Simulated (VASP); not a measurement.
Calculation: revPBE GGA, VASP's PBE PAW potentials (set 64) (plane waves; VASP).

VASP ran on this input.

POSCAR:
```
PbTe
3.3136650
  0.0000000000   0.9999999446   0.9999999446
  0.9999999446   0.0000000000   0.9999999446
  0.9999999446   0.9999999446   0.0000000000
Te Pb
1 1
Cartesian
  0.9999999446   0.9999999446   0.9999999446
  0.0000000000   0.0000000000   0.0000000000
```

**INCAR**
```
ALGO = Normal
EDIFF = 1E-7
ENCUT = 520
GGA = RE
ISIF = 2
ISMEAR = 0
LASPH = .TRUE.
LCHARG = .FALSE.
LMAXMIX = 4
LREAL = .FALSE.
LWAVE = .FALSE.
NELM = 100
PREC = Accurate
SIGMA = 0.05
SYSTEM = PbTe
```

File KPOINTS:
```
Automatic mesh
0
Gamma
7 7 7
0 0 0
```

POTCAR, in this order: Te Pb_d (PBE.64 set). Program: vasp_std.

Output

**OUTCAR**
```
 ion  position               nearest neighbor table
   1  0.500  0.500  0.500-   2 3.31   2 3.31   2 3.31   2 3.31   2 3.31   2 3.31
   2  0.000  0.000  0.000-   1 3.31   1 3.31   1 3.31   1 3.31   1 3.31   1 3.31
  LATTYP: Found a face centered cubic cell.
 ALAT       =     6.6273296330
 Subroutine PRICEL returns:
 Original cell was already a primitive cell.
 Subroutine GETGRP returns: Found 48 space group operations
The static configuration has the point symmetry O_h .
The dynamic configuration has the point symmetry O_h .
 Subroutine INISYM returns: Found 48 space group operations
 Subroutine IBZKPT returns following result:
 Found     20 irreducible k-points:

 Following reciprocal coordinates:
            Coordinates               Weight
  0.000000  0.000000  0.000000      1.000000
  0.142857  0.000000  0.000000      8.000000
  0.285714  0.000000  0.000000      8.000000
  0.428571  0.000000  0.000000      8.000000
  0.142857  0.142857  0.000000      6.000000
  0.285714  0.142857  0.000000     24.000000
  0.428571  0.142857  0.000000     24.000000
 -0.428571  0.142857  0.000000     24.000000
 -0.285714  0.142857  0.000000     24.000000
 -0.142857  0.142857  0.000000     12.000000
  0.285714  0.285714  0.000000      6.000000
  0.428571  0.285714  0.000000     24.000000
 -0.428571  0.285714  0.000000     24.000000
 -0.285714  0.285714  0.000000     12.000000
  0.428571  0.428571  0.000000      6.000000
 -0.428571  0.428571  0.000000     12.000000
  0.428571  0.285714  0.142857     24.000000
 -0.428571  0.285714  0.142857     48.000000
 -0.428571  0.428571  0.142857     24.000000
 -0.285714  0.428571  0.142857     24.000000
   k-points           NKPTS =     20   k-points in BZ     NKDIM =     20   number of bands    NBANDS=     14
   number of dos      NEDOS =    301   number of ions     NIONS =      2
   total plane-waves  NPLWV =  46656
   dimension x,y,z NGX =    36 NGY =   36 NGZ =   36
   dimension x,y,z NGXF=    72 NGYF=   72 NGZF=   72
   ions per type =               1   1
   PREC   = accura    normal or accurate (medium, high low for compatibility)
   ISTART =      0    job   : 0-new  1-cont  2-samecut
   ICHARG =      2    charge: 1-file 2-atom 10-const
   ISPIN  =      1    spin polarized calculation?
   LNONCOLLINEAR =      F non collinear calculations
   LSORBIT =      F    spin-orbit coupling
   INIWAV =      1    electr: 0-lowe 1-rand  2-diag
   ENCUT  =  520.0 eV  38.22 Ry    6.18 a.u.   8.71  8.71  8.71*2*pi/ulx,y,z
   NELM   =    100;   NELMIN=  2; NELMDL= -5     # of ELM steps
   EDIFF  = 0.1E-06   stopping-criterion for ELM
   LREAL  =      F    real-space projection
   NLSPLINE    = F    spline interpolate recip. space projectors
   LMAXMIX     =    4 max onsite mixed and CHGCAR
   VOSKOWN=      0    Vosko Wilk Nusair interpolation
   EDIFFG = 0.1E-05   stopping-criterion for IOM
   NSW    =      0    number of steps for IOM
   NBLOCK =      1;   KBLOCK =      1    inner block; outer block
   IBRION =     -1    ionic relax: 0-MD 1-quasi-New 2-CG
   NFREE  =      0    steps in history (QN), initial steepest desc. (CG)
   ISIF   =      2    stress and relaxation
   ISYM   =      2    0-nonsym 1-usesym 2-fastsym
   TEIN   =    0.0    initial temperature
   TEBEG  =    0.0;   TEEND  =   0.0 temperature during run
   SMASS  =  -3.00    Nose mass-parameter (am)
   PSTRESS=    0.0 pullay stress
   NELECT =      20.0000    total number of electrons
   EFERMI =   0.00;   METHOD = LEGACY
   ISMEAR =     0;   SIGMA  =   0.05  broadening in eV -4-tet -1-fermi 0-gaus
   IALGO  =     38    algorithm
   LDIAG  =      T    sub-space diagonalisation (order eigenvalues)
   IMIX   =      4    mixing-type and parameters
     AMIX     =   0.40;   BMIX     =  1.00
     AMIX_MAG =   1.60;   BMIX_MAG =  1.00
...
```

**OSZICAR**
```
       N       E                     dE             d eps       ncg     rms          rms(c)
DAV:   1     0.150885459076E+03    0.15089E+03   -0.92334E+03   560   0.135E+03
DAV:   2     0.439595848865E+01   -0.14649E+03   -0.14342E+03   578   0.330E+02
DAV:   3    -0.677278878743E+01   -0.11169E+02   -0.10911E+02   746   0.966E+01
DAV:   4    -0.707276748431E+01   -0.29998E+00   -0.29991E+00   664   0.198E+01
DAV:   5    -0.708067999859E+01   -0.79125E-02   -0.79125E-02   772   0.274E+00    0.291E+00
DAV:   6    -0.692646602344E+01    0.15421E+00   -0.38563E-01   738   0.455E+00    0.179E+00
DAV:   7    -0.692490487056E+01    0.15612E-02   -0.10781E-01   686   0.174E+00    0.922E-01
DAV:   8    -0.692903324585E+01   -0.41284E-02   -0.13519E-02   578   0.136E+00    0.152E-01
DAV:   9    -0.692886266996E+01    0.17058E-03   -0.17355E-03   802   0.478E-01    0.683E-02
DAV:  10    -0.692898934404E+01   -0.12667E-03   -0.27302E-04   578   0.113E-01    0.230E-02
DAV:  11    -0.692900935038E+01   -0.20006E-04   -0.67338E-05   630   0.770E-02    0.113E-02
DAV:  12    -0.692900992520E+01   -0.57482E-06   -0.36363E-06   746   0.168E-02    0.102E-02
DAV:  13    -0.692900955915E+01    0.36605E-06   -0.16935E-06   572   0.902E-03    0.263E-03
DAV:  14    -0.692900972554E+01   -0.16639E-06   -0.54668E-07   684   0.736E-03    0.272E-03
DAV:  15    -0.692900976879E+01   -0.43249E-07   -0.12209E-07   412   0.299E-03
   1 F= -.69290098E+01 E0= -.69290098E+01  d E =-.709749E-15
```

**OUTCAR**
```
------------------------ aborting loop because EDIFF is reached ----------------------------------------
  FORCE on cell =-STRESS in cart. coord.  units (eV):
  Direction    XX          YY          ZZ          XY          YZ          ZX
  --------------------------------------------------------------------------------------
  Total       -0.0011612     -0.0011612     -0.0011612      0.0000000     -0.0000000      0.0000000
  in kB       -0.0255665     -0.0255665     -0.0255665      0.0000000     -0.0000000      0.0000000
  external PRESSURE =      -0.0255665 kB  Pullay stress =       0.0000000 kB
  volume of cell :       72.77
      direct lattice vectors                 reciprocal lattice vectors
     0.000000000  3.313664817  3.313664817    -0.150890337  0.150890337  0.150890337
     3.313664817  0.000000000  3.313664817     0.150890337 -0.150890337  0.150890337
     3.313664817  3.313664817  0.000000000     0.150890337  0.150890337 -0.150890337
  FREE ENERGIE OF THE ION-ELECTRON SYSTEM (eV)
  ---------------------------------------------------
  free  energy   TOTEN  =        -6.9290097688 eV

  energy  without entropy=       -6.9290097688  energy(sigma->0) =       -6.92900977
```
(Selected blocks of OUTCAR.)

The compound is PbTe in the rock salt structure. It was relaxed first, which changed the volume by +8 %.
